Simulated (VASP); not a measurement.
Method: PBE GGA with D4 dispersion, VASP's PBE PAW potentials (set 64) (plane waves; VASP 6.6.1).

The input files of a VASP run:

### INCAR
```
ALGO = Normal
EDIFF = 1E-7
ENCUT = 520
GGA = PE
ISIF = 2
ISMEAR = 0
IVDW = 13
LASPH = .True.
LCHARG = .False.
LMAXMIX = 6
LREAL = .False.
LWAVE = .False.
NELM = 100
PREC = Accurate
SIGMA = 0.05
SYSTEM = EuO
```

### POSCAR
```
EuO
1
    0.0000000000     2.4673926078     2.4673926078
    2.4673926078     0.0000000000     2.4673926078
    2.4673926078     2.4673926078     0.0000000000
Eu O
1 1
Direct
  0.0000000000   0.0000000000   0.0000000000
  0.5000000000   0.5000000000   0.5000000000
```

### KPOINTS
```
Automatic mesh
0
Gamma
9 9 9
0 0 0
```

POTCAR, in this order: Eu_2 O (PBE.64 set). Program: vasp_std.

Question: What will the output report for the number of irreducible k-points (NKPTS), largest plane-wave count, number of space-group operations, FFT grid (NGX, NGY, NGZ)?

Answer: 
```json
{
 "number of irreducible k-points (NKPTS)": "35",
 "largest_plane_wave_count": "869",
 "number_of_space_group_operations": "48",
 "FFT grid (NGX, NGY, NGZ)": "28 × 28 × 28"
}
```

The compound is EuO in the rock salt structure. It was relaxed first, which changed the volume by -12 %. The 4f electrons are frozen in the core of the lanthanide potential, so 4f levels, which can set the real gap, and their magnetism are missing.
